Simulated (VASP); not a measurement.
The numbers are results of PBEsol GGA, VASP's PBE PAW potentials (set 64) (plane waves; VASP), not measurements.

VASP input:

### INCAR
```
! general
SYSTEM =InAs
PREC   =Normal
ENCUT  =400
LREAL  =.FALSE.
LASPH  =.TRUE.

! electronic loop
EDIFF  =1E-5
NELM   =100
NELMIN =4
ALGO   =Fast
LMAXMIX=4

! smearing
ISMEAR =0
SIGMA  =0.05

! functional
GGA    =PS

! ions
IBRION =2
NSW    =20
ISIF   =2
EDIFFG =-0.03

! output
LWAVE  =.FALSE.
LCHARG =.FALSE.
```

KPOINTS:
```
Regular mesh
0
gamma
 8 8 8
```

POSCAR:
```
InAs
1
    0.0000000000     3.0459922034     3.0459922034
    3.0459922034     0.0000000000     3.0459922034
    3.0459922034     3.0459922034     0.0000000000
In As
1 1
Direct
  0.0000000000   0.0000000000   0.0000000000
  0.7500000000   0.7500000000   0.7500000000
```

POTCAR, in this order: In_d As (PBE.64 set). Program: vasp_std.

Output

OSZICAR:
```
       N       E                     dE             d eps       ncg     rms          rms(c)
DAV:   1     0.103811035577E+03    0.10381E+03   -0.73815E+03   754   0.121E+03
DAV:   2    -0.129479968259E+01   -0.10511E+03   -0.10206E+03   759   0.294E+02
DAV:   3    -0.858609044241E+01   -0.72913E+01   -0.72480E+01   999   0.862E+01
DAV:   4    -0.876770651516E+01   -0.18162E+00   -0.18154E+00   833   0.152E+01
DAV:   5    -0.877704529763E+01   -0.93388E-02   -0.93384E-02  1128   0.303E+00    0.429E+00
RMM:   6    -0.851681484615E+01    0.26023E+00   -0.35662E-01   762   0.678E+00    0.230E+00
RMM:   7    -0.848881374627E+01    0.28001E-01   -0.20235E-01   756   0.285E+00    0.735E-01
RMM:   8    -0.848571455936E+01    0.30992E-02   -0.20381E-02   811   0.249E+00    0.183E-01
RMM:   9    -0.848630755708E+01   -0.59300E-03   -0.75919E-03   808   0.927E-01    0.105E-01
RMM:  10    -0.848650777902E+01   -0.20022E-03   -0.23661E-03   998   0.576E-01    0.999E-02
RMM:  11    -0.848653968777E+01   -0.31909E-04   -0.31615E-04   891   0.170E-01    0.115E-01
RMM:  12    -0.848658301244E+01   -0.43325E-04   -0.75867E-05   788   0.110E-01    0.193E-01
RMM:  13    -0.848664555115E+01   -0.62539E-04   -0.52430E-04   825   0.331E-01    0.342E-01
RMM:  14    -0.848660309072E+01    0.42460E-04   -0.49123E-05   757   0.136E-01    0.255E-01
RMM:  15    -0.848657372944E+01    0.29361E-04   -0.56043E-05   711   0.114E-01    0.682E-02
RMM:  16    -0.848657275276E+01    0.97668E-06   -0.11621E-05   491   0.395E-02
   1 F= -.84865728E+01 E0= -.84864974E+01  d E =-.848657E+01
```

OUTCAR:
```
------------------------ aborting loop because EDIFF is reached ----------------------------------------
  FORCE on cell =-STRESS in cart. coord.  units (eV):
  Direction    XX          YY          ZZ          XY          YZ          ZX
  --------------------------------------------------------------------------------------
  Total        0.0014411      0.0014411      0.0014411      0.0000000      0.0000000      0.0000000
  in kB        0.0408506      0.0408506      0.0408506      0.0000000      0.0000000      0.0000000
  external PRESSURE =       0.0408506 kB  Pullay stress =       0.0000000 kB
  volume of cell :       56.52
      direct lattice vectors                 reciprocal lattice vectors
     0.000000000  3.045992203  3.045992203    -0.164150125  0.164150125  0.164150125
     3.045992203  0.000000000  3.045992203     0.164150125 -0.164150125  0.164150125
     3.045992203  3.045992203  0.000000000     0.164150125  0.164150125 -0.164150125
  FREE ENERGIE OF THE ION-ELECTRON SYSTEM (eV)
  ---------------------------------------------------
  free  energy   TOTEN  =        -8.4865727528 eV

  energy  without entropy=       -8.4864221059  energy(sigma->0) =       -8.48649743

 reached required accuracy - stopping structural energy minimisation
```
(Selected blocks of OUTCAR.)

OUTCAR:
```
 val. band max:        4.1521774406   @ k =   0.0000   0.0000   0.0000

 cond. band min:       4.9786305835   @ k =   0.5000   0.0000   0.0000


 Fermi energy:         4.1674057611

 k-point     1 :       0.0000    0.0000    0.0000
  band No.  band energies     occupation
      1     -10.1373      2.00000
      2     -10.1373      2.00000
      3     -10.1373      2.00000
      4     -10.0185      2.00000
      5     -10.0185      2.00000
      6      -7.5961      2.00000
      7       3.7569      2.00000
      8       4.1522      1.33334
      9       4.1522      1.33334
     10       4.1522      1.33333
     11       7.9975      0.00000
     12       7.9975      0.00000
     13       7.9975      0.00000

 k-point     2 :       0.1250    0.0000    0.0000
  band No.  band energies     occupation
      1     -10.1563      2.00000
      2     -10.1319      2.00000
      3     -10.1319      2.00000
      4     -10.0186      2.00000
      5     -10.0186      2.00000
      6      -7.4397      2.00000
      7       2.2115      2.00000
      8       3.9645      2.00000
      9       3.9645      2.00000
     10       5.1312      0.00000
     11       8.1180      0.00000
     12       8.2721      0.00000
     13       8.2721      0.00000

 k-point     3 :       0.2500    0.0000    0.0000
  band No.  band energies     occupation
      1     -10.1991      2.00000
      2     -10.1200      2.00000
      3     -10.1200      2.00000
      4     -10.0174      2.00000
      5     -10.0174      2.00000
      6      -7.0117      2.00000
      7       0.4531      2.00000
      8       3.5946      2.00000
      9       3.5946      2.00000
     10       5.2692      0.00000
     11       8.6993      0.00000
     12       8.6993      0.00000
     13       9.1640      0.00000

 k-point     4 :       0.3750    0.0000    0.0000
  band No.  band energies     occupation
      1     -10.2386      2.00000
      2     -10.1107      2.00000
      3     -10.1107      2.00000
...
```

Unless said otherwise, spin-orbit coupling is left out, though it shifts the bands of the heavy elements here.

The compound is InAs in the zinc blende structure. It was relaxed first. PBEsol gives it no gap here: the threefold level at Γ (4.1522 eV) is only partly filled, with the s-like conduction state below it at 3.7569 eV. The printed val. band max and cond. band min therefore don't bound a real gap. Real InAs is a semiconductor with a small direct gap at Γ.
